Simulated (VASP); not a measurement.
A cell of BaF₂ (fluorite) near equilibrium:

```xyz
3
Lattice="0.0000 3.0882 3.0882 3.0882 0.0000 3.0882 3.0882 3.0882 0.0000" Properties=species:S:1:pos:R:3 pbc="T T T"
Ba     0.0000     0.0000     0.0000
F      1.5441     1.5441     1.5441
F      4.6323     4.6323     4.6323
```

All values below come from PBEsol GGA, VASP's PBE PAW potentials (set 64) (plane waves; VASP 6.6.1).

Unless said otherwise, spin-orbit coupling is left out, though it shifts the bands of the heavy elements here.

```json
[
 {"run": "as it is", "ΔE (meV/atom)": "0.0", "σxx": "0.00", "σyy": "0.00", "σzz": "0.00", "largest shear component, with its sign (GPa)": "0.00", "largest force (eV/Å)": "0.000", "gap (eV)": "6.69"},
 {"run": "after one change", "ΔE (meV/atom)": "9.7", "σxx": "3.12", "σyy": "3.12", "σzz": "3.12", "largest shear component, with its sign (GPa)": "0.00", "largest force (eV/Å)": "0.000", "gap (eV)": "6.88"}
]
```
Both runs use a plane-wave cutoff of 600 eV. At a fixed cutoff the basis changes with the cell's volume, which can put a noticeable error on a small ΔE, so the stress is the safer guide to the size of a strain. Stress is in GPa, positive when the cell is compressed; gaps are those on the k-mesh, and 0.00 means metallic.

Task: What was changed between the two runs?
A. biaxial strain of -1.0 % in the xy plane
B. isotropic strain of -3.0 %
C. isotropic strain of -1.5 %
D. shear strain γ_xy = +1.0 % with the ions relaxed

Result: C, isotropic strain of -1.5 %

The compound is BaF2 in the fluorite structure.
